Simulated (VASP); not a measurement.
These are PBE GGA, VASP's PBE PAW potentials (set 64) (plane waves; VASP) values and carry that method's errors.

VASP ran on this input.

### KPOINTS
```
Regular mesh
0
Gamma
  1 1 1
```

### POSCAR
```
C37Si35
1
    4.6409808259    -8.0384148410     0.0000000000
    4.6409808259     8.0384148410     0.0000000000
    0.0000000000     0.0000000000    10.1276834097
Si C
35 37
Direct
  0.0000000000   0.0000000000   0.0000000000
  0.9991200000   0.9942510000   0.5045840000
  0.2239710000   0.1172630000   0.7460100000
  0.1116820000   0.2272940000   0.2468620000
  0.0000000000   0.3333330000   0.0000000000
  0.0008540000   0.3393120000   0.4995730000
  0.2173210000   0.4446630000   0.7463360000
  0.1111110000   0.5555560000   0.2501800000
  0.0000000000   0.6666670000   0.0000000000
  0.0000000000   0.6666670000   0.5000000000
  0.2222220000   0.7777780000   0.7501800000
  0.1111110000   0.8888890000   0.2501800000
  0.3333330000   0.0000000000   0.0000000000
  0.3342150000   0.9960450000   0.4988330000
  0.5555560000   0.1111110000   0.7501800000
  0.4426380000   0.2155950000   0.2498500000
  0.3333330000   0.3333330000   0.0000000000
  0.5564400000   0.4404130000   0.7549570000
  0.4455030000   0.5585120000   0.2453810000
  0.3333330000   0.6666670000   0.0000000000
  0.3395520000   0.6692920000   0.4972180000
  0.5555560000   0.7777780000   0.7501800000
  0.4444440000   0.8888890000   0.2501800000
  0.6666670000   0.0000000000   0.0000000000
  0.6666670000   0.0000000000   0.5000000000
  0.8888890000   0.1111110000   0.7501800000
  0.7777780000   0.2222220000   0.2501800000
  0.6666670000   0.3333330000   0.0000000000
  0.6673560000   0.3282370000   0.4960720000
  0.8888890000   0.4444440000   0.7501800000
  0.7777780000   0.5555560000   0.2501800000
  0.6666670000   0.6666670000   0.0000000000
  0.6620530000   0.6634980000   0.5002680000
  0.8888890000   0.7777780000   0.7501800000
  0.7777780000   0.8888890000   0.2501800000
  0.0000000000   0.0000000000   0.8121600000
  0.0000000000   0.0000000000   0.3121600000
  0.2185570000   0.1135390000   0.5656620000
  0.1111110000   0.2222220000   0.0632900000
  0.0000000000   0.3333330000   0.8121600000
  0.0000000000   0.3333330000   0.3121600000
  0.2160780000   0.4405860000   0.5642800000
  0.1111110000   0.5555560000   0.0632900000
  0.0000000000   0.6666670000   0.8121600000
  0.0000000000   0.6666670000   0.3121600000
  0.2222220000   0.7777780000   0.5632900000
  0.1111110000   0.8888890000   0.0632900000
  0.3333330000   0.0000000000   0.8121600000
  0.3333330000   0.0000000000   0.3121600000
  0.5555560000   0.1111110000   0.5632900000
  0.4444440000   0.2222220000   0.0632900000
  0.3300310000   0.3332480000   0.4969770000
  0.3282700000   0.3277070000   0.8157270000
  0.3381960000   0.3328560000   0.3101390000
  0.5604970000   0.4439870000   0.5632650000
  0.4444440000   0.5555560000   0.0632900000
  0.3333330000   0.6666670000   0.8121600000
  0.3333330000   0.6666670000   0.3121600000
  0.5555560000   0.7777780000   0.5632900000
  0.4444440000   0.8888890000   0.0632900000
  0.6666670000   0.0000000000   0.8121600000
  0.6666670000   0.0000000000   0.3121600000
  0.8888890000   0.1111110000   0.5632900000
  0.7777780000   0.2222220000   0.0632900000
  0.6666670000   0.3333330000   0.8121600000
  0.6666670000   0.3333330000   0.3121600000
  0.8888890000   0.4444440000   0.5632900000
  0.7777780000   0.5555560000   0.0632900000
  0.6666670000   0.6666670000   0.8121600000
  0.6666670000   0.6666670000   0.3121600000
  0.8888890000   0.7777780000   0.5632900000
  0.7777780000   0.8888890000   0.0632900000
```

INCAR:
```
SIGMA = 0.05
NELM = 100
NSW = 60   # most ionic steps
ALGO = Fast   # Davidson, then RMM-DIIS
GGA = PE
LASPH = .TRUE.   # aspherical one-centre terms
ISYM = 0
SYSTEM = C37Si35
ISIF = 2   # forces and stress, cell fixed
LREAL = Auto   # projection in real space or not
IBRION = 2   # conjugate gradients
NELMIN = 4
LCHARG = .FALSE.
ENCUT = 400   # plane-wave cut-off (eV)
LWAVE = .TRUE.
ISMEAR = 0   # Gaussian
PREC = Normal
EDIFF = 1E-5
EDIFFG = -0.03   # ionic stop
NELECT = 286.0
```

POTCAR, in this order: Si C (PBE.64 set). Program: vasp_gam.

The run wrote:

OSZICAR:
```
...
   2 F= -.54901060E+03 E0= -.54897569E+03  d E =-.159194E+01
       N       E                     dE             d eps       ncg     rms          rms(c)
DAV:   1    -0.549023112463E+03   -0.12520E-01   -0.22889E+00   424   0.362E+00    0.393E-01
RMM:   2    -0.549025849772E+03   -0.27373E-02   -0.52146E-02   360   0.524E-01    0.199E-01
RMM:   3    -0.549025568444E+03    0.28133E-03   -0.81593E-03   361   0.203E-01    0.841E-02
RMM:   4    -0.549025647860E+03   -0.79416E-04   -0.19123E-03   368   0.880E-02    0.316E-02
RMM:   5    -0.549025672267E+03   -0.24408E-04   -0.35319E-04   383   0.376E-02    0.137E-02
RMM:   6    -0.549025678274E+03   -0.60070E-05   -0.67087E-05   313   0.167E-02
   3 F= -.54902568E+03 E0= -.54899188E+03  d E =-.160703E+01
       N       E                     dE             d eps       ncg     rms          rms(c)
DAV:   1    -0.549429524752E+03   -0.40385E+00   -0.12264E+02   376   0.268E+01    0.293E+00
RMM:   2    -0.549597819419E+03   -0.16829E+00   -0.27330E+00   360   0.377E+00    0.130E+00
RMM:   3    -0.549593884261E+03    0.39352E-02   -0.39271E-01   364   0.138E+00    0.830E-01
RMM:   4    -0.549591563284E+03    0.23210E-02   -0.85303E-02   370   0.579E-01    0.309E-01
RMM:   5    -0.549592561058E+03   -0.99777E-03   -0.14849E-02   385   0.248E-01    0.140E-01
RMM:   6    -0.549592794444E+03   -0.23339E-03   -0.31202E-03   378   0.113E-01    0.426E-02
RMM:   7    -0.549592860155E+03   -0.65711E-04   -0.71267E-04   406   0.507E-02    0.215E-02
RMM:   8    -0.549592866554E+03   -0.63991E-05   -0.10667E-04   332   0.216E-02    0.664E-03
RMM:   9    -0.549592868865E+03   -0.23113E-05   -0.25776E-05   239   0.104E-02
   4 F= -.54959287E+03 E0= -.54956051E+03  d E =-.567191E+00
       N       E                     dE             d eps       ncg     rms          rms(c)
DAV:   1    -0.549592904262E+03   -0.37708E-04   -0.95605E-03   412   0.236E-01    0.209E-02
RMM:   2    -0.549592915878E+03   -0.11616E-04   -0.19214E-04   347   0.307E-02    0.113E-02
RMM:   3    -0.549592914986E+03    0.89256E-06   -0.27548E-05   236   0.114E-02    0.497E-03
RMM:   4    -0.549592915306E+03   -0.31979E-06   -0.52777E-06   217   0.451E-03
   5 F= -.54959292E+03 E0= -.54956053E+03  d E =-.567237E+00
       N       E                     dE             d eps       ncg     rms          rms(c)
DAV:   1    -0.549678149165E+03   -0.85234E-01   -0.16514E+01   392   0.102E+01    0.116E+00
RMM:   2    -0.549692837204E+03   -0.14688E-01   -0.37404E-01   360   0.147E+00    0.554E-01
RMM:   3    -0.549689204491E+03    0.36327E-02   -0.62656E-02   361   0.570E-01    0.244E-01
RMM:   4    -0.549689528729E+03   -0.32424E-03   -0.14009E-02   366   0.245E-01    0.988E-02
RMM:   5    -0.549689682712E+03   -0.15398E-03   -0.25313E-03   380   0.103E-01    0.404E-02
RMM:   6    -0.549689724459E+03   -0.41747E-04   -0.44535E-04   370   0.459E-02    0.165E-02
RMM:   7    -0.549689732567E+03   -0.81085E-05   -0.10622E-04   373   0.208E-02    0.857E-03
RMM:   8    -0.549689733701E+03   -0.11333E-05   -0.17074E-05   221   0.916E-03
   6 F= -.54968973E+03 E0= -.54965870E+03  d E =-.968184E-01
       N       E                     dE             d eps       ncg     rms          rms(c)
DAV:   1    -0.549692009907E+03   -0.22773E-02   -0.30827E-01   408   0.139E+00    0.157E-01
RMM:   2    -0.549692283438E+03   -0.27353E-03   -0.69661E-03   360   0.200E-01    0.756E-02
RMM:   3    -0.549692214431E+03    0.69006E-04   -0.11658E-03   361   0.778E-02    0.323E-02
RMM:   4    -0.549692221424E+03   -0.69920E-05   -0.25900E-04   365   0.333E-02    0.128E-02
RMM:   5    -0.549692224138E+03   -0.27149E-05   -0.44710E-05   268   0.141E-02
   7 F= -.54969222E+03 E0= -.54966093E+03  d E =-.993088E-01
       N       E                     dE             d eps       ncg     rms          rms(c)
DAV:   1    -0.549712600570E+03   -0.20379E-01   -0.26972E+00   392   0.410E+00    0.516E-01
RMM:   2    -0.549713228604E+03   -0.62803E-03   -0.51763E-02   360   0.539E-01    0.233E-01
RMM:   3    -0.549712651343E+03    0.57726E-03   -0.10235E-02   361   0.222E-01    0.900E-02
RMM:   4    -0.549712782136E+03   -0.13079E-03   -0.21761E-03   377   0.949E-02    0.427E-02
RMM:   5    -0.549712796867E+03   -0.14731E-04   -0.31017E-04   367   0.402E-02    0.147E-02
RMM:   6    -0.549712804097E+03   -0.72299E-05   -0.77532E-05   337   0.187E-02
   8 F= -.54971280E+03 E0= -.54968313E+03  d E =-.205800E-01
       N       E                     dE             d eps       ncg     rms          rms(c)
DAV:   1    -0.549712915282E+03   -0.11842E-03   -0.16396E-02   432   0.319E-01    0.394E-02
RMM:   2    -0.549712923688E+03   -0.84059E-05   -0.33459E-04   360   0.433E-02    0.181E-02
RMM:   3    -0.549712921502E+03    0.21859E-05   -0.66980E-05   350   0.179E-02    0.735E-03
RMM:   4    -0.549712922281E+03   -0.77888E-06   -0.12909E-05   217   0.779E-03
   9 F= -.54971292E+03 E0= -.54968340E+03  d E =-.206981E-01
       N       E                     dE             d eps       ncg     rms          rms(c)
DAV:   1    -0.549718778697E+03   -0.58572E-02   -0.92470E-01   376   0.241E+00    0.310E-01
RMM:   2    -0.549719116043E+03   -0.33735E-03   -0.18968E-02   360   0.329E-01    0.150E-01
RMM:   3    -0.549718858923E+03    0.25712E-03   -0.37379E-03   362   0.135E-01    0.532E-02
RMM:   4    -0.549718913904E+03   -0.54981E-04   -0.88305E-04   376   0.583E-02    0.254E-02
RMM:   5    -0.549718921435E+03   -0.75316E-05   -0.11622E-04   369   0.239E-02    0.941E-03
RMM:   6    -0.549718924163E+03   -0.27279E-05   -0.27645E-05   239   0.111E-02
  10 F= -.54971892E+03 E0= -.54969038E+03  d E =-.600188E-02
       N       E                     dE             d eps       ncg     rms          rms(c)
DAV:   1    -0.549718925306E+03   -0.38712E-05   -0.40592E-05   352   0.151E-02    0.243E-03
RMM:   2    -0.549718925487E+03   -0.18013E-06   -0.24146E-06   204   0.395E-03    0.147E-03
RMM:   3    -0.549718925499E+03   -0.12209E-07   -0.24226E-07    99   0.158E-03    0.658E-04
RMM:   4    -0.549718925497E+03    0.15571E-08   -0.27863E-08    65   0.135E-03
  11 F= -.54971893E+03 E0= -.54969038E+03  d E =-.600322E-02
       N       E                     dE             d eps       ncg     rms          rms(c)
DAV:   1    -0.549720841379E+03   -0.19159E-02   -0.30621E-01   384   0.139E+00    0.176E-01
RMM:   2    -0.549720897886E+03   -0.56507E-04   -0.57161E-03   360   0.176E-01    0.778E-02
RMM:   3    -0.549720847405E+03    0.50481E-04   -0.11694E-03   363   0.730E-02    0.278E-02
RMM:   4    -0.549720866582E+03   -0.19177E-04   -0.27929E-04   380   0.314E-02    0.144E-02
RMM:   5    -0.549720868897E+03   -0.23146E-05   -0.34816E-05   251   0.130E-02
  12 F= -.54972087E+03 E0= -.54969184E+03  d E =-.194340E-02
       N       E                     dE             d eps       ncg     rms          rms(c)
DAV:   1    -0.549720920450E+03   -0.53867E-04   -0.90140E-03   424   0.237E-01    0.304E-02
RMM:   2    -0.549720923907E+03   -0.34571E-05   -0.18332E-04   360   0.315E-02    0.137E-02
RMM:   3    -0.549720923169E+03    0.73768E-06   -0.39742E-05   262   0.132E-02    0.523E-03
RMM:   4    -0.549720923654E+03   -0.48516E-06   -0.69806E-06   206   0.548E-03
  13 F= -.54972092E+03 E0= -.54969183E+03  d E =-.199816E-02
       N       E                     dE             d eps       ncg     rms          rms(c)
DAV:   1    -0.549721731636E+03   -0.80847E-03   -0.11732E-01   376   0.863E-01    0.110E-01
RMM:   2    -0.549721736042E+03   -0.44064E-05   -0.19044E-03   360   0.104E-01    0.485E-02
RMM:   3    -0.549721716326E+03    0.19716E-04   -0.40894E-04   363   0.432E-02    0.169E-02
RMM:   4    -0.549721723595E+03   -0.72686E-05   -0.98261E-05   355   0.184E-02
  14 F= -.54972172E+03 E0= -.54969204E+03  d E =-.799941E-03
```

OUTCAR:
```
------------------------ aborting loop because EDIFF is reached ----------------------------------------
  FORCE on cell =-STRESS in cart. coord.  units (eV):
  Direction    XX          YY          ZZ          XY          YZ          ZX
  --------------------------------------------------------------------------------------
  Total      -34.5706511    -34.2496050    -46.3866414      0.8687257      0.0345134     -0.1156433
  in kB      -73.2989646    -72.6182615    -98.3520032      1.8419294      0.0731775     -0.2451946
  external PRESSURE =     -81.4230764 kB  Pullay stress =       0.0000000 kB
  volume of cell :      755.65
      direct lattice vectors                 reciprocal lattice vectors
     4.640980826 -8.038414841  0.000000000     0.107735847 -0.062201318  0.000000000
     4.640980826  8.038414841  0.000000000     0.107735847  0.062201318  0.000000000
     0.000000000  0.000000000 10.127683410     0.000000000  0.000000000  0.098739263
  FREE ENERGIE OF THE ION-ELECTRON SYSTEM (eV)
  ---------------------------------------------------
  free  energy   TOTEN  =      -549.7217235949 eV

  energy  without entropy=     -549.6623526015  energy(sigma->0) =     -549.69203810

 reached required accuracy - stopping structural energy minimisation
```
(Selected blocks of OUTCAR.)

File CONTCAR:
```
C37Si35
   1.00000000000000
     4.6409808258999998   -8.0384148409999998    0.0000000000000000
     4.6409808258999998    8.0384148409999998    0.0000000000000000
     0.0000000000000000    0.0000000000000000   10.1276834096999995
  Si              C
    35    37
Direct
     0.0014247060293537    0.0010127438118267    0.9998521586476916
     0.0025213449239129    0.0037840635184669    0.4991374428698929
     0.2246615743145712    0.1160711322678526    0.7469987927135127
     0.1125220847153373    0.2227810023895019    0.2552883585473250
     0.0014624108428133    0.3339032858703695    0.9998518109543215
     0.0025165961242634    0.3315879854538115    0.4992018090916049
     0.2246564205439276    0.4419061662152847    0.7469930460515901
     0.1108796242673675    0.5553721710486081    0.2502579151551434
     0.0001659627724916    0.6667815491024028    0.9999386664095580
     0.9995966018122447    0.6662077787345418    0.5000536158282830
     0.2221236227152336    0.7776817464285426    0.7504408733665874
     0.1108625899023600    0.8885194337497179    0.2502322547742934
     0.3330760498582367    0.0010136478375615    0.9997933116645425
     0.3342510473419795    0.0038197266189532    0.4990692310749647
     0.5554385530801145    0.1110127778402951    0.7497474698832680
     0.4433287932748952    0.2227508128384924    0.2553843405155857
     0.3335190044315471    0.3334775153067240    0.0014729244131859
     0.5507115946179041    0.4418923589403405    0.7471368235791689
     0.4433658616428192    0.5534935771490582    0.2554337490674353
     0.3331319209862969    0.6655101175932494    0.9997983620610280
     0.3343425599819381    0.6630858414291999    0.4990752603831340
     0.5554890518108097    0.7775204350454956    0.7497399288143042
     0.4442647737690172    0.8885944323590643    0.2493224484716491
     0.6668709076964444    0.0000565636035236    0.9993964932706398
     0.6662251933651311    0.9994333858295334    0.4990302619555131
     0.8889221577342405    0.1111246806797424    0.7497644172099952
     0.7775915197928049    0.2218946620996189    0.2495035013538526
     0.6659996787216217    0.3337627199274120    0.9999638752452360
     0.6618125357133590    0.3314676920772550    0.4992949147430212
     0.8888885075648859    0.4444834461590899    0.7505273801067969
     0.7776806860327967    0.5552284971051206    0.2503534905322955
     0.6659820150645724    0.6654446188848769    0.9999722413433256
     0.6618182888544851    0.6629595794900324    0.4992441387392780
     0.8889047461856009    0.7777137186709140    0.7505066386827425
     0.7775642466593354    0.8884942722310915    0.2494827357189262
     0.0014408433893317    0.0011102149673843    0.8116049573945980
     0.9996419343579047    0.9993848113506871    0.3131037597935872
     0.2342564811524831    0.1353515974343500    0.5542884240087246
     0.1127936267098639    0.2231089481841863    0.0651587887988211
     0.0014499796652331    0.3336130722641836    0.8116035585296575
     0.9996667055546249    0.3333978812127042    0.3131649999035735
     0.2342085052493696    0.4317712806178848    0.5543530236012956
     0.1112290185895779    0.5556632757758813    0.0619167830624531
     0.9999218773851547    0.6665926851296184    0.8133761722412086
     0.9999889354627737    0.6665323051688030    0.3131000939806259
     0.2219279291162730    0.7773422697021855    0.5621428500663175
     0.1111777105735850    0.8889309006377523    0.0619186712573079
     0.3327453661956132    0.0010238721585526    0.8115340517908636
     0.3331786396962639    0.9993235044696801    0.3130358465581460
     0.5555991143442398    0.1103391649436375    0.5615767522115845
     0.4437146901259177    0.2230510585381144    0.0651857589975002
     0.3324496087437135    0.3324418260966010    0.4976323056030202
     0.3332946017987148    0.3332686649919291    0.8154191790611564
     0.3332232046577444    0.3331164244077309    0.3356062599776650
     0.5309031473135504    0.4318079997095700    0.5545889416909227
     0.4437127428402429    0.5539623926749629    0.0652372595314226
     0.3328265890814435    0.6649331386637835    0.8115347688688220
     0.3332038649815012    0.6669049306762195    0.3130475660846245
     0.5556742907930340    0.7780153241031056    0.5615537077946396
     0.4440811716139771    0.8887282486750906    0.0607206545230448
     0.6665137037867989    0.9997861807608709    0.8125198251108317
     0.6666444758352777    0.9997846828905013    0.3121206726830447
     0.8879410594760093    0.1104618458172853    0.5615909946001867
     0.7781192038707108    0.2226081550540883    0.0609680612635696
     0.6653371614701556    0.3334738722857448    0.8116767298023474
     0.6671037998091763    0.3332391067954841    0.3132637936280888
     0.8886410474505643    0.4442169708755470    0.5622128210953640
     0.7779029249386262    0.5554823246270988    0.0620169319505473
     0.6653388123678775    0.6648846969942864    0.8116725862021794
     0.6671148158679994    0.6667484149730606    0.3132204520439842
     0.8887072056705313    0.7774089142094432    0.5622048178923190
     0.7780879769194073    0.8886459038544094    0.0609304951562672
```

At this cut-off the stress carries a Pulay error, which pulls relaxed volumes low. The cell is charged, with a uniform compensating background. The supercell is sampled at Γ alone, which is coarse: total energies, pressure and levels can be off, energies of defects by several tenths of an eV.

The cell is a supercell with a defect, built from SiC (4h): C_Si, charge +2. The run is not spin-polarised, so no state with unpaired spins was tried.
